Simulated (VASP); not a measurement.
Method: PBEsol GGA, VASP's PBE PAW potentials (set 64) (plane waves; VASP).

Input for VASP

**INCAR**
```
SYSTEM = GaSb
PREC = Accurate
ENCUT = 520
EDIFF = 1E-7
NELM = 100
ALGO = Normal
LREAL = .FALSE.
LASPH = .TRUE.
ISMEAR = 0
SIGMA = 0.05
GGA = PS
LMAXMIX = 4
LWAVE = .FALSE.
LCHARG = .FALSE.
LORBIT = 11
ICHARG = 11
```

**KPOINTS**
```
k-points along high-symmetry lines
15
Line-mode
Reciprocal
  0.000000   0.000000   0.000000 ! GAMMA
 -0.500000  -0.500000   0.000000 ! X

 -0.500000  -0.500000   0.000000 ! X
 -0.375000  -0.375000   0.250000 ! U

 -0.375000  -0.000000   0.375000 ! K
  0.000000   0.000000   0.000000 ! GAMMA

  0.000000   0.000000   0.000000 ! GAMMA
 -0.000000  -0.000000   0.500000 ! L

 -0.000000  -0.000000   0.500000 ! L
 -0.500000  -0.250000   0.250000 ! W

 -0.500000  -0.250000   0.250000 ! W
 -0.500000  -0.500000   0.000000 ! X
```

POSCAR:
```
GaSb
1.0
  0.0000000000   3.0582525250   3.0582525250
  3.0582525250   0.0000000000   3.0582525250
  3.0582525250   3.0582525250   0.0000000000
Ga Sb
1 1
Cart
  0.0000000000   0.0000000000   0.0000000000
  1.5291262625   1.5291262625   1.5291262625
```

POTCAR, in this order: Ga_d Sb (PBE.64 set). Program: vasp_std. Read from the step before: CHGCAR.

The resulting files:

### OSZICAR
```
       N       E                     dE             d eps       ncg     rms          rms(c)
DAV:   1     0.778845497627E+02    0.77885E+02   -0.89004E+03  2356   0.171E+03
DAV:   2    -0.683954782952E+00   -0.78569E+02   -0.75835E+02  2580   0.314E+02
DAV:   3    -0.649281707123E+01   -0.58089E+01   -0.57057E+01  2885   0.720E+01
DAV:   4    -0.659933131469E+01   -0.10651E+00   -0.10597E+00  2767   0.108E+01
DAV:   5    -0.660215766977E+01   -0.28264E-02   -0.28257E-02  2895   0.157E+00
DAV:   6    -0.660229474938E+01   -0.13708E-03   -0.13707E-03  3306   0.305E-01
DAV:   7    -0.660229591027E+01   -0.11609E-05   -0.11605E-05  2966   0.259E-02
DAV:   8    -0.660229592133E+01   -0.11053E-07   -0.11019E-07  2255   0.313E-03
   1 F= -.66022959E+01 E0= -.66006647E+01  d E =-.326243E-02
```

### OUTCAR
```
 val. band max:        4.7373528983   @ k =   0.0000   0.0000   0.0000

 cond. band min:       5.0863253334   @ k =   0.0000   0.0000   0.5000



 k-point     1 :       0.0000    0.0000    0.0000
  band No.  band energies     occupation
      1     -10.2597      2.00000
      2     -10.2597      2.00000
      3     -10.2597      2.00000
      4     -10.2092      2.00000
      5     -10.2092      2.00000
      6      -6.7714      2.00000
      7       4.7337      1.59780
      8       4.7374      1.53723
      9       4.7374      1.53719
     10       4.7374      1.53719
     11       7.4954      0.00000
     12       7.4954      0.00000
     13       7.4954      0.00000

 k-point     2 :      -0.0357   -0.0357    0.0000
  band No.  band energies     occupation
      1     -10.2604      2.00000
      2     -10.2594      2.00000
      3     -10.2594      2.00000
      4     -10.2093      2.00000
      5     -10.2092      2.00000
      6      -6.7537      2.00000
      7       4.1414      2.00000
      8       4.6622      1.99575
      9       4.6622      1.99575
     10       5.3164      0.00000
     11       7.4348      0.00000
     12       7.5929      0.00000
     13       7.5929      0.00000

 k-point     3 :      -0.0714   -0.0714    0.0000
  band No.  band energies     occupation
      1     -10.2623      2.00000
      2     -10.2585      2.00000
      3     -10.2585      2.00000
      4     -10.2097      2.00000
      5     -10.2090      2.00000
      6      -6.7009      2.00000
      7       3.5448      2.00000
      8       4.4647      2.00000
      9       4.4647      2.00000
     10       5.8594      0.00000
     11       7.2888      0.00000
     12       7.8573      0.00000
     13       7.8573      0.00000

 k-point     4 :      -0.1071   -0.1071    0.0000
  band No.  band energies     occupation
      1     -10.2654      2.00000
      2     -10.2571      2.00000
      3     -10.2571      2.00000
      4     -10.2102      2.00000
...
```

The density is held fixed in this step, so its total energy and stress have no physical meaning. Unless said otherwise, spin-orbit coupling is left out, though it shifts the bands of the heavy elements here.

The compound is GaSb in the zinc blende structure. It was relaxed first.

The band edges printed at the top of the OUTCAR don't bound a true gap. The 18 electrons fill nine bands, and at Γ bands 9 and 10 are degenerate at 4.7374 eV, so PBEsol leaves GaSb without a gap here. The real crystal is a semiconductor.
